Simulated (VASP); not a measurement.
# Li (Pm-3m) in VASP: a series of runs

Runs on Li. Level: revPBE. Tasks: single point.

Everything below comes from runs of VASP 6.6.1. Logs are shortened: lines on timing, memory, paths and dates and some standing lists are left out, and cuts for length are marked.

## 1. The crystal as given

It takes space group Pm-3m (No. 221, cubic). Conventional cell: a = 2.739 Å, b = 2.739 Å, c = 2.739 Å, α = 90.00°, β = 90.00°, γ = 90.00°. Around Li (site symmetry m-3m) lie 6 Li at 2.74 Å.

This isn't the form of Li at room conditions, which is bcc.

## 2. Single point, revPBE

Input file INCAR:

```
SYSTEM = Li
PREC     = Accurate       ! precision mode
ENCUT    = 520            ! plane-wave cutoff, eV
EDIFF    = 1E-6           ! SCF threshold, eV
ISMEAR   = -1             ! smearing method
SIGMA    = 0.1            ! smearing width, eV
LREAL    = .False.        ! projectors in reciprocal space
LASPH    = .True.         ! aspherical terms in the spheres
NELM     = 80             ! most SCF steps
ALGO     = Normal         ! electronic algorithm
ISIF     = 2              ! what is computed and relaxed
LWAVE    = .False.        ! write WAVECAR
LCHARG   = .False.        ! write CHGCAR
GGA      = RE             ! functional
NBANDS   = 8              ! bands
```

Input file KPOINTS:

```
Automatic mesh
0
Gamma
  13 13 13
  0 0 0
```

Input file POSCAR:

```
Li
1.0
    2.7386734340      0.0000000000      0.0000000000
    0.0000000000      2.7386734340      0.0000000000
    0.0000000000      0.0000000000      2.7386734340
Li
1
Direct
    0.0000000000      0.0000000000      0.0000000000
```

Potentials or basis: VASP PAW PBE potentials, release 64 (Li_sv).

Launch:

```sh
cat potpaw_PBE.64/Li_sv/POTCAR > POTCAR
mpirun -np 1 vasp_std > vasp.out
```

OUTCAR:

```text
SYSTEM = Li
   PREC = Accurate
   ENCUT = 520
   EDIFF = 1E-6
   ISMEAR = -1
   LREAL = .False.
   LASPH = .True.
   NELM = 80
   ISIF = 2
   GGA = RE

 ion  position               nearest neighbor table
   1  0.000  0.000  0.000-

  LATTYP: Found a simple cubic cell.
 ALAT       =     2.7386734340

  Lattice vectors:

 A1 = (   2.7386734340,   0.0000000000,   0.0000000000)
 A2 = (   0.0000000000,   2.7386734340,   0.0000000000)
 A3 = (   0.0000000000,   0.0000000000,   2.7386734340)

Analysis of symmetry for initial positions (statically):
=====================================================================
 Subroutine PRICEL returns:
 Original cell was already a primitive cell.

 Routine SETGRP: Setting up the symmetry group for a
 simple cubic supercell.

 Subroutine GETGRP returns: Found 48 space group operations
 (whereof 48 operations were pure point group operations)
 out of a pool of 48 trial point group operations.

The static configuration has the point symmetry O_h .

Analysis of symmetry for dynamics (positions and initial velocities):
=====================================================================
 Subroutine PRICEL returns:
 Original cell was already a primitive cell.

 Routine SETGRP: Setting up the symmetry group for a
 simple cubic supercell.

 Subroutine GETGRP returns: Found 48 space group operations
 (whereof 48 operations were pure point group operations)
 out of a pool of 48 trial point group operations.

The dynamic configuration has the point symmetry O_h .

 Subroutine INISYM returns: Found 48 space group operations
 (whereof 48 operations are pure point group operations),
 and found     1 'primitive' translations

----------------------------------------------------------------------------------------

                                     Primitive cell

  volume of cell :      20.5410

  direct lattice vectors                    reciprocal lattice vectors
     2.738673434  0.000000000  0.000000000     0.365140286  0.000000000  0.000000000
     0.000000000  2.738673434  0.000000000     0.000000000  0.365140286  0.000000000
     0.000000000  0.000000000  2.738673434     0.000000000  0.000000000  0.365140286

  length of vectors
     2.738673434  2.738673434  2.738673434     0.365140286  0.365140286  0.365140286

  position of ions in fractional coordinates (direct lattice)
     0.000000000  0.000000000  0.000000000

  ion indices of the primitive-cell ions
   primitive index   ion index
                 1           1

----------------------------------------------------------------------------------------

 KPOINTS: Automatic mesh

Automatic generation of k-mesh.
 Grid dimensions read from file:
 generate k-points for:   13   13   13

 Generating k-lattice:

  Cartesian coordinates                     Fractional coordinates (reciprocal lattice)
     0.028087714  0.000000000  0.000000000     0.076923077  0.000000000  0.000000000
     0.000000000  0.028087714  0.000000000     0.000000000  0.076923077  0.000000000
     0.000000000  0.000000000  0.028087714     0.000000000  0.000000000  0.076923077

  Length of vectors
     0.028087714  0.028087714  0.028087714

  Shift w.r.t. Gamma in fractional coordinates (k-lattice)
     0.000000000  0.000000000  0.000000000

 Subroutine IBZKPT returns following result:
 ===========================================

 Found     84 irreducible k-points:

 Following reciprocal coordinates:
            Coordinates               Weight
  0.000000  0.000000  0.000000      1.000000
  0.076923  0.000000  0.000000      6.000000
  0.153846  0.000000  0.000000      6.000000
  0.230769  0.000000  0.000000      6.000000
  0.307692  0.000000  0.000000      6.000000
  0.384615  0.000000  0.000000      6.000000
[... 16 lines left out ...]
  0.307692  0.307692  0.000000     12.000000
  0.384615  0.307692  0.000000     24.000000
 [... further k-points ...]
   k-points           NKPTS =     84   k-points in BZ     NKDIM =     84   number of bands    NBANDS=      8
   number of dos      NEDOS =    301   number of ions     NIONS =      1
   total plane-waves  NPLWV =   8000
   dimension x,y,z NGX =    20 NGY =   20 NGZ =   20
   dimension x,y,z NGXF=    40 NGYF=   40 NGZF=   40
   ions per type =               1
   NGX,Y,Z   is equivalent  to a cutoff of  12.14, 12.14, 12.14 a.u.
   NGXF,Y,Z  is equivalent  to a cutoff of  24.28, 24.28, 24.28 a.u.
 SYSTEM =  Li
   PREC   = accura    normal or accurate (medium, high low for compatibility)
   ISTART =      0    job   : 0-new  1-cont  2-samecut
   ICHARG =      2    charge: 1-file 2-atom 10-const
   ISPIN  =      1    spin polarized calculation?
   LNONCOLLINEAR =      F non collinear calculations
   LSORBIT =      F    spin-orbit coupling
   LASPH  =      T    aspherical Exc in radial PAW
   ENCUT  =  520.0 eV  38.22 Ry    6.18 a.u.   5.09  5.09  5.09*2*pi/ulx,y,z
   NELM   =     80;   NELMIN=  2; NELMDL= -5     # of ELM steps
   EDIFF  = 0.1E-05   stopping-criterion for ELM
   LREAL  =      F    real-space projection
   EDIFFG = 0.1E-04   stopping-criterion for IOM
   NSW    =      0    number of steps for IOM
   IBRION =     -1    ionic relax: 0-MD 1-quasi-New 2-CG
   NFREE  =      0    steps in history (QN), initial steepest desc. (CG)
   ISIF   =      2    stress and relaxation
   ISYM   =      2    0-nonsym 1-usesym 2-fastsym
   POTIM  = 0.5000    time-step for ionic-motion
   TEBEG  =    0.0;   TEEND  =   0.0 temperature during run
   PSTRESS=    0.0 pullay stress
   NELECT =       3.0000    total number of electrons
   NUPDOWN=      -1.0000    fix difference up-down
   EMIN   =  10.00;   EMAX   =-10.00  energy-range for DOS
   EFERMI =   0.00;   METHOD = LEGACY
   ISMEAR =    -1;   SIGMA  =   0.10  broadening in eV -4-tet -1-fermi 0-gaus
   EFERMI_NEDOS =   21; number of points for ismear=-14 and -15
   IALGO  =     38    algorithm
   IMIX   =      4    mixing-type and parameters
     AMIX     =   0.40;   BMIX     =  1.00
     AMIX_MAG =   1.60;   BMIX_MAG =  1.00
  volume/ion in A,a.u.               =      20.54       138.62
  Fermi-wavevector in a.u.,A,eV,Ry     =   0.862134  1.629198 10.112881  0.743276
  Thomas-Fermi vector in A             =   1.979892
   LORBIT       =      0    0 simple, 1 ext, 2 COOP (PROOUT), +10 PAW based schemes
   GGA     = RE    functional components
   LHFCALC =     F    Hartree Fock is set to
   AEXX    =    0.0000 exact exchange contribution
   IVDW    =     0    specifies the selected vdW correction
   LEPSILON=     F    determine dielectric tensor
   LRPA    =     F    only Hartree local field effects (RPA)
 non-spin polarized calculation
  energy-cutoff  :      520.00
  volume of cell :       20.54
 maximum number of plane-waves:       565
   NGX = 11   NGY = 11   NGZ = 11

 number of electron       3.0000012 magnetization

 Free energy of the ion-electron system (eV)
  ---------------------------------------------------
  ext. energy  EPLUGINS =         0.00000000
  ---------------------------------------------------
  free energy    TOTEN  =        -1.69455254 eV

  energy without entropy =       -1.68316310  energy(sigma->0) =       -1.68885782

 E-fermi :   0.6423     XC(G=0):  -6.9286

 val. band max:        0.5226141071   @ k =   0.3846   0.2308   0.1538
 cond. band min:       0.7136935854   @ k =   0.4615   0.1538   0.1538
 fundamental gap:      0.1910794782
 Fermi energy:         0.6422992436

 k-point     1 :       0.0000    0.0000    0.0000
  band No.  band energies     occupation
      1     -46.3296      2.00000
      2      -2.8665      2.00000
      3      12.6498      0.00000
      4      12.6498      0.00000
      5      12.6498      0.00000
      6      14.8807      0.00000
      7      14.8807      0.00000
      8      21.0574      0.00000

 k-point     2 :       0.0769    0.0000    0.0000
  band No.  band energies     occupation
      1     -46.3286      2.00000
      2      -2.7789      2.00000
      3      11.1127      0.00000
      4      12.7546      0.00000
      5      12.7546      0.00000
      6      14.9970      0.00000
      7      16.5307      0.00000
      8      21.0192      0.00000

 k-point     3 :       0.1538    0.0000    0.0000
  band No.  band energies     occupation
      1     -46.3254      2.00000
      2      -2.5149      2.00000
      3       9.0012      0.00000
      4      13.0655      0.00000
      5      13.0655      0.00000
      6      15.3455      0.00000
      7      18.6938      0.00000
      8      21.2126      0.00000

 k-point     4 :       0.2308    0.0000    0.0000
  band No.  band energies     occupation
      1     -46.3209      2.00000
      2      -2.0809      2.00000
      3       7.0306      0.00000
      4      13.5694      0.00000
      5      13.5694      0.00000
      6      15.9233      0.00000
      7      19.4381      0.00000
      8      22.7828      0.00000

 k-point     5 :       0.3077    0.0000    0.0000
  band No.  band energies     occupation
      1     -46.3161      2.00000
      2      -1.4919      2.00000
      3       5.2780      0.00000
      4      14.2334      0.00000
      5      14.2334      0.00000
      6      16.7228      0.00000
      7      19.2455      0.00000
      8      23.2311      0.00000

 k-point     6 :       0.3846    0.0000    0.0000
  band No.  band energies     occupation
      1     -46.3122      2.00000
      2      -0.7955      2.00000
      3       3.8037      0.00000
      4      14.9708      0.00000
      5      14.9708      0.00000
      6      17.7174      0.00000
      7      18.9690      0.00000
      8      21.5931      0.00000

 k-point     7 :       0.4615    0.0000    0.0000
  band No.  band energies     occupation
      1     -46.3100      2.00000
      2      -0.1790      1.99946
      3       2.7978      0.00000
      4      15.5455      0.00000
      5      15.5455      0.00000
      6      18.7496      0.00000
      7      18.8012      0.00000
      8      20.5651      0.00000
[... 133 lines left out ...]
 k-point    20 :       0.3077    0.2308    0.0000
  band No.  band energies     occupation
      1     -46.3077      2.00000
      2      -0.6348      1.99999
      3       5.5588      0.00000
      4       9.6132      0.00000
      5      15.1241      0.00000
      6      15.3469      0.00000
      7      20.2629      0.00000
      8      24.0665      0.00000

 k-point    21 :       0.3846    0.2308    0.0000
  band No.  band energies     occupation
      1     -46.3039      2.00000
      2       0.1135      1.98994
      3       4.2597      0.00000
      4      10.2708      0.00000
      5      13.8242      0.00000
      6      15.8376      0.00000
      7      20.6158      0.00000
      8      22.5724      0.00000

 k-point    22 :       0.4615    0.2308    0.0000
  band No.  band energies     occupation
      1     -46.3018      2.00000
      2       0.8194      0.29095
      3       3.2439      0.00000
      4      11.2248      0.00000
      5      12.4586      0.00000
      6      16.3836      0.00000
      7      20.8338      0.00000
      8      21.6031      0.00000

 k-point    23 :       0.3077    0.3077    0.0000
  band No.  band energies     occupation
      1     -46.3032      2.00000
      2       0.0110      1.99638
      3       5.2854      0.00000
      4       8.7669      0.00000
      5      13.6032      0.00000
      6      15.7584      0.00000
      7      20.8258      0.00000
      8      24.2246      0.00000

 k-point    24 :       0.3846    0.3077    0.0000
  band No.  band energies     occupation
      1     -46.2994      2.00000
      2       0.7959      0.35419
      3       4.4539      0.00000
      4       8.8590      0.00000
      5      12.0526      0.00000
      6      16.4478      0.00000
      7      21.2938      0.00000
      8      23.2687      0.00000

 [... further k-points ...]
[... 5 lines left out ...]
  --------------------------------------------------------------------------------------
  -------------------------------------------------------------------------------------
  Total        0.0517522      0.0517522      0.0517522     -0.0000000      0.0000000     -0.0000000
  in kB        4.0366242      4.0366242      4.0366242     -0.0000000      0.0000000     -0.0000000
  external PRESSURE =       4.0366242 kB  Pullay stress =       0.0000000 kB

 VOLUME and BASIS-vectors are now :
 -----------------------------------------------------------------------------
  energy-cutoff  :      520.00
  volume of cell :       20.54
      direct lattice vectors                 reciprocal lattice vectors
     2.738673434  0.000000000  0.000000000     0.365140286  0.000000000  0.000000000
     0.000000000  2.738673434  0.000000000     0.000000000  0.365140286  0.000000000
     0.000000000  0.000000000  2.738673434     0.000000000  0.000000000  0.365140286

 POSITION                                       TOTAL-FORCE (eV/Angst)
 -----------------------------------------------------------------------------------
      0.00000      0.00000      0.00000         0.000000      0.000000      0.000000
 -----------------------------------------------------------------------------------
    total drift:                               -0.000000      0.000000      0.000000

  FREE ENERGIE OF THE ION-ELECTRON SYSTEM (eV)
  ---------------------------------------------------
  free  energy   TOTEN  =        -1.6945525412 eV

  energy  without entropy=       -1.6831631047  energy(sigma->0) =       -1.68885782
```

Wall time 3.2 s (1 thread of Intel Xeon 6975P-C (Granite Rapids), shared host); peak memory 0.12 GiB.

What came out:

* Free energy: -1.6946 eV
* Band gap on the k mesh: none (metal or under the smearing width)

Levels at points of the mesh, in eV from the Fermi level:
| k point | band 1 | band 2 | band 3 | band 4 | band 5 | band 6 |
| --- | --- | --- | --- | --- | --- | --- |
| (0.00, 0.00, 0.00) | -46.97 | -3.51 | 12.01 | 12.01 | 12.01 | 14.24 |

Caveat: the cutoff is under 1.25 times the usual one of these potentials, so pressure, stress and relaxed cells hold a basis-set (Pulay) error; the PAW data sets were made with another functional, which shifts forces and pressure a little.

[end of part 1 of 2]
